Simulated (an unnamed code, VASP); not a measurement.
# GeCl (Cl-GeGe-Cl chair 3 layers, AA): VASP beside the unnamed code, part 2 of 2

One calculation is typed for both programs; each brings its own data sets. How far apart do they land? The structure shown is the start of the unnamed-code relaxation below; VASP solves that cell, so the two are compared at the walk's first step.

VASP 6.6.1 and the unnamed code.

So far: Set-up; the unnamed code: relaxation, PBE with D3(BJ).

### Step 3. VASP: single point, PBE with D3(BJ), start cell

Level of this step: PBE with D3(BJ); plane waves and PAW (Cl, Ge_d) (VASP).

The same cell, functional, mesh and smearing now go to VASP, with its own data sets.

Lines of VASP's logs that name or quote its potential files are left out.

INCAR

```
SYSTEM = GeCl
PREC = Accurate
ENCUT = 410
EDIFF = 1E-06
NELM = 120
ISMEAR = -1
SIGMA = 0.05
LREAL = .FALSE.
ALGO = Normal
GGA = PE
IVDW = 12
NBANDS = 78
LORBIT = 11
LWAVE = .FALSE.
LCHARG = .FALSE.
ISIF = 2
LDIPOL = .TRUE.
IDIPOL = 3
DIPOL = 0.5 0.5 0.5
LVHAR = .TRUE.
LASPH = .TRUE.
GGA_COMPAT = .FALSE.
EFERMI = MIDGAP
NELMDL = -8
KPAR = 2
```

POSCAR

```
GeCl
1.0
    3.9600000000      0.0000000000      0.0000000000
   -1.9800000000      3.4294610000      0.0000000000
    0.0000000000      0.0000000000     74.8200000000
Cl Ge
6 6
Direct
    0.6666667153      0.3333334305      0.3535151029
    0.3333332847      0.6666665695      0.4235498530
    0.6666667153      0.3333334305      0.4649826250
    0.3333332847      0.6666665695      0.5350173750
    0.6666667153      0.3333334305      0.5764501470
    0.3333332847      0.6666665695      0.6464848971
    0.6666667153      0.3333334305      0.3831863138
    0.3333332847      0.6666665695      0.3938786421
    0.6666667153      0.3333334305      0.4946538359
    0.3333332847      0.6666665695      0.5053461641
    0.6666667153      0.3333334305      0.6061213579
    0.3333332847      0.6666665695      0.6168136862
```

KPOINTS

```
Automatic mesh
0
Gamma
12 12 1
0 0 0
```

Potentials, in the order of the species: Cl and Ge_d (PBE family, release 64).

The run is started by

```
$ mpirun -np 2 vasp_std
```

Numbers of over 12 decimals in the logs are rounded to 6 here.

The program printed:

```text
[banner, memory and clock lines left out]
running    2 mpi-ranks, on    1 nodes
 distrk:  each k-point on    1 cores,    2 groups
 distr:  one band on    1 cores,    1 groups

 POSCAR found type information on POSCAR ClGe
 POSCAR found :  2 types and      12 ions
 LDA part: xc-table for (Slater+PW92), standard interpolation
|                                                                             |
|           W    W    AA    RRRRR   N    N  II  N    N   GGGG   !!!           |
|           W    W   A  A   R    R  NN   N  II  NN   N  G    G  !!!           |
|           W    W  A    A  R    R  N N  N  II  N N  N  G       !!!           |
|           W WW W  AAAAAA  RRRRR   N  N N  II  N  N N  G  GGG   !            |
|           WW  WW  A    A  R   R   N   NN  II  N   NN  G    G                |
|           W    W  A    A  R    R  N    N  II  N    N   GGGG   !!!           |
|                                                                             |
|     One of the lattice vectors is very long (>50 A), but AMIN is rather     |
|     large. This can spoil convergence since charge sloshing might occur     |
|     along the long lattice vector. If problems with convergence are         |
|     observed, try to decrease AMIN to a smaller value (e.g. 0.01).          |
|     Note: This warning only applies if the self-consistency cycle is        |
|     used.                                                                   |
|                                                                             |

 POSCAR, INCAR and KPOINTS ok, starting setup
 FFT: planning ... GRIDC
 FFT: planning ... GRID_SOFT
 FFT: planning ... GRID
 WAVECAR not read
 entering main loop
       N       E                     dE             d eps       ncg     rms          rms(c)
DAV:   1     0.128432488783E+04    0.12843E+04   -0.50478E+04  3506   0.165E+03
DAV:   2     0.201295436862E+03   -0.10830E+04   -0.10460E+04  3936   0.395E+02
DAV:   3    -0.279150713090E+02   -0.22921E+03   -0.22543E+03  4108   0.182E+02
DAV:   4    -0.444477790272E+02   -0.16533E+02   -0.16269E+02  3432   0.590E+01
DAV:   5    -0.450906880375E+02   -0.64291E+00   -0.64199E+00  4122   0.117E+01
DAV:   6    -0.451089113312E+02   -0.18223E-01   -0.18215E-01  4122   0.183E+00
DAV:   7    -0.451097803995E+02   -0.86907E-03   -0.86902E-03  4402   0.365E-01
DAV:   8    -0.451098095747E+02   -0.29175E-04   -0.29174E-04  4210   0.636E-02    0.129E+01
DAV:   9    -0.442406946496E+02    0.86911E+00   -0.10600E+00  4082   0.577E+00    0.887E+00
DAV:  10    -0.441772730266E+02    0.63422E-01   -0.13160E+00  4266   0.471E+00    0.147E+00
DAV:  11    -0.441335834035E+02    0.43690E-01   -0.27068E-01  3978   0.407E+00    0.639E-01
DAV:  12    -0.441371868926E+02   -0.36035E-02   -0.41366E-02  3194   0.230E+00    0.237E-01
DAV:  13    -0.441374742715E+02   -0.28738E-03   -0.37721E-03  4282   0.101E+00    0.118E-01
DAV:  14    -0.441381076709E+02   -0.63340E-03   -0.18523E-03  3694   0.222E-01    0.598E-02
[...]
DAV:  20    -0.441387409198E+02   -0.36760E-04   -0.21144E-06  2838   0.756E-03    0.139E-03
DAV:  21    -0.441387593276E+02   -0.18408E-04   -0.39621E-07  2164   0.687E-03    0.120E-03
DAV:  22    -0.441387789216E+02   -0.19594E-04   -0.28558E-07  2216   0.651E-03    0.758E-04
DAV:  23    -0.441388031363E+02   -0.24215E-04   -0.42027E-07  2240   0.455E-03    0.640E-04
DAV:  24    -0.441388089706E+02   -0.58343E-05   -0.27860E-07  2318   0.276E-03    0.376E-04
DAV:  25    -0.441388117529E+02   -0.27823E-05   -0.75657E-08  2060   0.407E-03    0.163E-04
DAV:  26    -0.441388132540E+02   -0.15011E-05   -0.27493E-08  1938   0.215E-03    0.150E-04
DAV:  27    -0.441388139470E+02   -0.69292E-06   -0.28678E-08  1888   0.887E-04
   1 F= -.46359268E+02 E0= -.46359264E+02  d E =-.745525E-05
```

From OUTCAR (step 3):

```text
ion  position               nearest neighbor table
   1  0.667  0.333  0.354-   7 2.22
   2  0.333  0.667  0.424-   8 2.22
   3  0.667  0.333  0.465-   9 2.22
   4  0.333  0.667  0.535-  10 2.22
   5  0.667  0.333  0.576-  11 2.22
   6  0.333  0.667  0.646-  12 2.22
   7  0.667  0.333  0.383-   1 2.22   8 2.42   8 2.42   8 2.42
   8  0.333  0.667  0.394-   2 2.22   7 2.42   7 2.42   7 2.42
   9  0.667  0.333  0.495-   3 2.22  10 2.42  10 2.42  10 2.42
  10  0.333  0.667  0.505-   4 2.22   9 2.42   9 2.42   9 2.42
  11  0.667  0.333  0.606-   5 2.22  12 2.42  12 2.42  12 2.42
  12  0.333  0.667  0.617-   6 2.22  11 2.42  11 2.42  11 2.42

  LATTYP: Found a hexagonal cell.
 ALAT       =     3.9600000000
 C/A-ratio  =    18.8939393939

 Subroutine GETGRP returns: Found 12 space group operations
 (whereof 12 operations were pure point group operations)

The static configuration has the point symmetry D_3d.

 Found     19 irreducible k-points:

   k-points           NKPTS =     19   k-points in BZ     NKDIM =     19   number of bands    NBANDS=     78

   dimension x,y,z NGX =    28 NGY =   28 NGZ =  500
   dimension x,y,z NGXF=    56 NGYF=   56 NGZF= 1000

   ENCUT  =  410.0 eV  30.13 Ry    5.49 a.u.   6.54  6.54123.53*2*pi/ulx,y,z

   NELECT =     126.0000    total number of electrons

 k-points in reciprocal lattice and weights: Automatic mesh
   0.00000000  0.00000000  0.00000000       0.007
   0.08333333  0.00000000  0.00000000       0.042
   0.16666667  0.00000000  0.00000000       0.042
   0.25000000  0.00000000  0.00000000       0.042
   0.33333333 -0.00000000  0.00000000       0.042
   0.41666667  0.00000000  0.00000000       0.042
   0.50000000  0.00000000  0.00000000       0.021
   0.08333333  0.08333333  0.00000000       0.042
   0.16666667  0.08333333  0.00000000       0.083
[...]
0.33333333  0.25000000  0.00000000       0.083
   0.33333333  0.33333333  0.00000000       0.014

 dipolmoment           0.000000      0.000000     -0.000000 electrons x Angstroem

 average (electrostatic) potential at core
       1 -98.9286       2 -98.9422       3 -98.9422       4 -98.9422       5 -98.9422
       6 -98.9286       7 -82.8326       8 -82.8310       9 -82.8322      10 -82.8322
      11 -82.8310      12 -82.8326

 E-fermi :  -2.9887

 k-point     1 :       0.0000    0.0000    0.0000
  band No.  band energies     occupation
    ...
     59      -3.4771      1.99989
     60      -3.4644      1.99985
     61      -3.4644      1.99985
     62      -3.4547      1.99982
     63      -3.4547      1.99982
     64      -2.6039      0.00091
     65      -2.4962      0.00011
     66      -2.4475      0.00004
     67      -2.2308      0.00000
     68      -2.0935      0.00000
    ...

 k-point     2 :       0.0833    0.0000    0.0000
  band No.  band energies     occupation
    ...
     59      -4.2429      2.00000
     60      -4.2313      2.00000
     61      -3.6128      1.99999
     62      -3.5979      1.99999
     63      -3.5862      1.99999
     64      -2.3040      0.00000
     65      -2.0989      0.00000
     66      -1.8636      0.00000
     67      -1.6248      0.00000
     68      -1.6237      0.00000
    ...

 k-point     3 :       0.1667    0.0000    0.0000
  band No.  band energies     occupation
    ...
     59      -5.0652      2.00000
     60      -5.0286      2.00000
     61      -3.9109      2.00000
     62      -3.8900      2.00000
     63      -3.8729      2.00000
     64      -2.0754      0.00000
     65      -1.9236      0.00000
     66      -1.7441      0.00000
     67      -1.1462      0.00000
     68      -1.1392      0.00000
    ...

 Edisp (eV)   -2.22045

  Total       6.15705     6.15705   -11.88887    -0.00000     0.00000     0.00000
  in kB       9.70833     9.70833   -18.74616    -0.00000     0.00000     0.00000
  external pressure =        0.22 kB  Pullay stress =        0.00 kB

  energy-cutoff  :      410.00
  volume of cell :     1016.11
      direct lattice vectors                 reciprocal lattice vectors
     3.960000000  0.000000000  0.000000000     0.252525253  0.145795505  0.000000000
    -1.980000000  3.429461000  0.000000000     0.000000000  0.291591011  0.000000000
     0.000000000  0.000000000 74.820000000     0.000000000  0.000000000  0.013365410

 POSITION                                       TOTAL-FORCE (eV/Angst)
 -----------------------------------------------------------------------------------
      1.98000      1.14315     26.45000        -0.000000      0.000000      0.769096
     -0.00000      2.28631     31.69000        -0.000000     -0.000000     -0.728205
      1.98000      1.14315     34.79000         0.000000     -0.000000      0.730037
     -0.00000      2.28631     40.03000        -0.000000      0.000000     -0.730037
      1.98000      1.14315     43.13000        -0.000000      0.000000      0.728205
     -0.00000      2.28631     48.37000         0.000000     -0.000000     -0.769096
      1.98000      1.14315     28.67000        -0.000000     -0.000000     -0.421470
     -0.00000      2.28631     29.47000         0.000000     -0.000000      0.426389
      1.98000      1.14315     37.01000        -0.000000     -0.000000     -0.415447
     -0.00000      2.28631     37.81000         0.000000      0.000000      0.415447
      1.98000      1.14315     45.35000        -0.000000      0.000000     -0.426389
     -0.00000      2.28631     46.15000        -0.000000      0.000000      0.421470
 -----------------------------------------------------------------------------------
    total drift:                                0.000000      0.000000      0.000000

  FREE ENERGIE OF THE ION-ELECTRON SYSTEM (eV)
  ---------------------------------------------------
  free  energy   TOTEN  =       -46.3592677359 eV

  energy  without entropy=      -46.3592602807  energy(sigma->0) =      -46.35926401

 vacuum level on the upper side and lower side of the slab         2.505         2.505

 total charge
# of ion       s       p       d       tot
------------------------------------------
    1        1.609   3.467   0.000   5.076
    2        1.610   3.466   0.000   5.076
    3        1.610   3.466   0.000   5.076
    4        1.610   3.466   0.000   5.076
    5        1.610   3.466   0.000   5.076
    6        1.609   3.467   0.000   5.076
    7        1.125   1.224  10.063  12.412
    8        1.125   1.225  10.063  12.413
    9        1.125   1.225  10.063  12.413
   10        1.125   1.225  10.063  12.413
   11        1.125   1.225  10.063  12.413
   12        1.125   1.224  10.063  12.412
--------------------------------------------------
tot         16.407  28.145  60.377 104.928

[... 3 further parts left out ...]
```

### Step 4. Differences

Known differences besides the potentials themselves: the unnamed code cuts the interaction across the vacuum, VASP repeats the sheet with a dipole correction (LDIPOL); the cutoff is 420 eV in the unnamed code and 410 eV in VASP. Total energies have different zeros and are not compared.

Forces on 7 of the 12 atoms, those with the largest forces and the largest differences (eV/Å; atoms numbered as in POSCAR):

```tsv
atom	unnamed code x, y, z	VASP x, y, z
Cl1	0.000, 0.000, 0.740	0.000, 0.000, 0.769
Cl2	0.000, 0.000, -0.698	0.000, 0.000, -0.728
Cl3	0.000, 0.000, 0.700	0.000, 0.000, 0.730
Cl4	0.000, 0.000, -0.700	0.000, 0.000, -0.730
Cl5	0.000, 0.000, 0.698	0.000, 0.000, 0.728
Cl6	0.000, 0.000, -0.740	0.000, 0.000, -0.769
Ge8	0.000, 0.000, 0.405	0.000, 0.000, 0.426
```

The forces differ by 15 meV/Å r.m.s., which is 4.2 % of the r.m.s. force of 0.349 eV/Å (both taken over all components). Where the cell holds vacuum, a pressure given here is an average over it and none of the material.

### Step 5. Outcome

```yaml
r_m_s_force_difference_single_point_pbe_with_d3_bj_start_cell: 4.2 % of the r.m.s. force
```

What this shows: The r.m.s. force difference is 4.2 % of the r.m.s. force (single point, PBE with D3(BJ), start cell), beyond the 3 % picked in this series as the mark of a large difference. What causes the difference of the single point, PBE with D3(BJ), start cell pair stays open here. How closely two codes agree says nothing of how well the functional describes the real material.

[Lines on the potential files, build, host, timing and source positions are cut from VASP's logs without a mark.]

[Logs are printed without paths, hosts, clocks, repeated set-up lines and the standing remarks that a program may print on its own settings, such as how far it seeks lower states.]

[Hosts, paths, dates, database ids (printed as entryN), source tags and the programs' standing remarks are cut or masked in the printed files.]

[VASP runs that did not converge can be left out without a line of their own.]
